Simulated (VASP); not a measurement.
All values below come from revTPSS meta-GGA, VASP's PBE PAW potentials (set 64) (plane waves; VASP).

VASP ran on this input.

### INCAR
```
SYSTEM=MgSe
PREC=Accurate; ENCUT=520; LREAL=.FALSE.
LASPH=.TRUE.
EDIFF=1E-6; NELM=100; ALGO=Normal
LMAXMIX=4; LMIXTAU=.TRUE.
ISMEAR=0; SIGMA=0.05
METAGGA=RTPSS
IBRION=2; NSW=60; ISIF=3
EDIFFG=-0.01
LWAVE=.FALSE.; LCHARG=.FALSE.
```

KPOINTS:
```
Automatic mesh
0
G
 8 8 8
0 0 0
```

### POSCAR
```
MgSe
1
    0.0000000000     2.7300000000     2.7300000000
    2.7300000000     0.0000000000     2.7300000000
    2.7300000000     2.7300000000     0.0000000000
Mg Se
1 1
Direct
  0.0000000000   0.0000000000   0.0000000000
  0.5000000000   0.5000000000   0.5000000000
```

POTCAR, in this order: Mg Se (PBE.64 set). Program: vasp_std.

Output of the run:

OUTCAR:
```
 ion  position               nearest neighbor table
   1  0.000  0.000  0.000-   2 2.73   2 2.73   2 2.73   2 2.73   2 2.73   2 2.73
   2  0.500  0.500  0.500-   1 2.73   1 2.73   1 2.73   1 2.73   1 2.73   1 2.73
  LATTYP: Found a face centered cubic cell.
 ALAT       =     5.4600000000
 Subroutine PRICEL returns:
 Original cell was already a primitive cell.
 Subroutine GETGRP returns: Found 48 space group operations
The static configuration has the point symmetry O_h .
The dynamic configuration has the point symmetry O_h .
 Subroutine INISYM returns: Found 48 space group operations
 Subroutine IBZKPT returns following result:
 Found     29 irreducible k-points:

 Following reciprocal coordinates:
            Coordinates               Weight
  0.000000  0.000000  0.000000      1.000000
  0.125000  0.000000  0.000000      8.000000
  0.250000  0.000000  0.000000      8.000000
  0.375000  0.000000  0.000000      8.000000
  0.500000  0.000000  0.000000      4.000000
  0.125000  0.125000  0.000000      6.000000
  0.250000  0.125000  0.000000     24.000000
  0.375000  0.125000  0.000000     24.000000
  0.500000  0.125000  0.000000     24.000000
 -0.375000  0.125000  0.000000     24.000000
 -0.250000  0.125000  0.000000     24.000000
 -0.125000  0.125000  0.000000     12.000000
  0.250000  0.250000  0.000000      6.000000
  0.375000  0.250000  0.000000     24.000000
  0.500000  0.250000  0.000000     24.000000
 -0.375000  0.250000  0.000000     24.000000
 -0.250000  0.250000  0.000000     12.000000
  0.375000  0.375000  0.000000      6.000000
  0.500000  0.375000  0.000000     24.000000
 -0.375000  0.375000  0.000000     12.000000
  0.500000  0.500000  0.000000      3.000000
  0.375000  0.250000  0.125000     24.000000
  0.500000  0.250000  0.125000     48.000000
 -0.375000  0.250000  0.125000     24.000000
...
```

### OSZICAR
```
       N       E                     dE             d eps       ncg     rms          rms(c)
DAV:   1     0.389964910920E+02    0.38996E+02   -0.36585E+03   464   0.876E+02
DAV:   2     0.235436674218E+00   -0.38761E+02   -0.37152E+02   656   0.164E+02
DAV:   3    -0.157943429319E+01   -0.18149E+01   -0.17699E+01   656   0.437E+01
DAV:   4    -0.159416239200E+01   -0.14728E-01   -0.14728E-01   808   0.397E+00
DAV:   5    -0.159426845108E+01   -0.10606E-03   -0.10606E-03   712   0.135E-01    0.326E+00
DAV:   6    -0.168426009841E+01   -0.89992E-01   -0.46955E+00   480   0.338E+01    0.191E+00
DAV:   7    -0.155065630085E+01    0.13360E+00   -0.95096E-01   568   0.827E+00    0.995E-01
DAV:   8    -0.165564604416E+01   -0.10499E+00   -0.41598E-01   464   0.758E+00    0.797E-01
DAV:   9    -0.170616151364E+01   -0.50515E-01   -0.10449E-02   720   0.116E+00    0.481E-01
DAV:  10    -0.177379485273E+01   -0.67633E-01   -0.46491E-02   464   0.284E+00    0.852E-02
DAV:  11    -0.175946764821E+01    0.14327E-01   -0.14023E-02   464   0.154E+00    0.140E-01
DAV:  12    -0.177563605127E+01   -0.16168E-01   -0.76005E-03   464   0.116E+00    0.135E-01
DAV:  13    -0.177562415403E+01    0.11897E-04   -0.27284E-04   624   0.113E-01    0.769E-02
DAV:  14    -0.177560227704E+01    0.21877E-04   -0.14160E-04   512   0.110E-01    0.238E-02
DAV:  15    -0.177563270437E+01   -0.30427E-04   -0.50722E-05   464   0.716E-02    0.190E-02
DAV:  16    -0.177563998408E+01   -0.72797E-05   -0.30034E-05   488   0.360E-02    0.180E-03
DAV:  17    -0.177564988221E+01   -0.98981E-05   -0.53338E-06   496   0.298E-02    0.260E-03
DAV:  18    -0.177564992469E+01   -0.42480E-07   -0.63609E-08   288   0.299E-03
   1 F= -.17756499E+01 E0= -.17756499E+01  d E =-.177565E+01
       N       E                     dE             d eps       ncg     rms          rms(c)
DAV:   1    -0.177902669084E+01   -0.33768E-02   -0.80501E-02   528   0.176E+00    0.348E-01
DAV:   2    -0.177694325187E+01    0.20834E-02   -0.61715E-03   528   0.499E-01    0.129E-01
DAV:   3    -0.177645119577E+01    0.49206E-03   -0.40130E-03   504   0.340E-01    0.822E-02
DAV:   4    -0.177648865676E+01   -0.37461E-04   -0.88139E-05   496   0.818E-02    0.726E-02
DAV:   5    -0.177641795508E+01    0.70702E-04   -0.25064E-05   464   0.488E-02    0.335E-02
DAV:   6    -0.177647989424E+01   -0.61939E-04   -0.90909E-05   464   0.777E-02    0.490E-03
DAV:   7    -0.177648122197E+01   -0.13277E-05   -0.14934E-06   488   0.105E-02    0.510E-03
DAV:   8    -0.177648112970E+01    0.92267E-07   -0.10351E-07   232   0.230E-03
   2 F= -.17764811E+01 E0= -.17764811E+01  d E =-.831205E-03
       N       E                     dE             d eps       ncg     rms          rms(c)
DAV:   1    -0.177660342384E+01   -0.12220E-03   -0.24318E-03   536   0.306E-01    0.612E-02
DAV:   2    -0.177653221758E+01    0.71206E-04   -0.19288E-04   520   0.859E-02    0.222E-02
DAV:   3    -0.177651908990E+01    0.13128E-04   -0.11471E-04   496   0.582E-02    0.148E-02
DAV:   4    -0.177652041234E+01   -0.13224E-05   -0.22218E-06   504   0.132E-02    0.134E-02
DAV:   5    -0.177651839752E+01    0.20148E-05   -0.11547E-06   464   0.105E-02    0.574E-03
DAV:   6    -0.177652254558E+01   -0.41481E-05   -0.36102E-06   464   0.152E-02    0.116E-03
DAV:   7    -0.177652262106E+01   -0.75478E-07   -0.49432E-08   232   0.207E-03
   3 F= -.17765226E+01 E0= -.17765226E+01  d E =-.872696E-03
```

OUTCAR:
```
------------------------ aborting loop because EDIFF is reached ----------------------------------------
  FORCE on cell =-STRESS in cart. coord.  units (eV):
  Direction    XX          YY          ZZ          XY          YZ          ZX
  --------------------------------------------------------------------------------------
  Total       -0.0012484     -0.0012484     -0.0012484     -0.0000000      0.0000000      0.0000000
  in kB       -0.0486464     -0.0486464     -0.0486464     -0.0000000      0.0000000      0.0000000
  external PRESSURE =      -0.0486464 kB  Pullay stress =       0.0000000 kB
  volume of cell :       41.12
      direct lattice vectors                 reciprocal lattice vectors
    -0.000000000  2.739416737  2.739416737    -0.182520605  0.182520605  0.182520605
     2.739416737 -0.000000000  2.739416737     0.182520605 -0.182520605  0.182520605
     2.739416737  2.739416737  0.000000000     0.182520605  0.182520605 -0.182520605
 POSITION                                       TOTAL-FORCE (eV/Angst)
 -----------------------------------------------------------------------------------
      0.00000      0.00000      0.00000         0.000000      0.000000     -0.000000
      2.73942      2.73942      2.73942        -0.000000     -0.000000      0.000000
 -----------------------------------------------------------------------------------
    total drift:                               -0.000000     -0.000000      0.000000
  FREE ENERGIE OF THE ION-ELECTRON SYSTEM (eV)
  ---------------------------------------------------
  free  energy   TOTEN  =        -1.7765226211 eV

  energy  without entropy=       -1.7765226211  energy(sigma->0) =       -1.77652262

 reached required accuracy - stopping structural energy minimisation
```
(Selected blocks of OUTCAR.)

CONTCAR:
```
MgSe
   1.00000000000000
    -0.0000000000000000    2.7394167369287223    2.7394167369287223
     2.7394167369287223   -0.0000000000000000    2.7394167369287223
     2.7394167369287223    2.7394167369287223    0.0000000000000000
  Mg              Se
     1     1
Direct
     0.0000000000000000    0.0000000000000000    0.0000000000000000
     0.5000000000000000    0.5000000000000000    0.5000000000000000
```

The compound is MgSe in the rock salt structure. This run relaxes it. Symmetry was kept, so distortions that lower it aren't found.
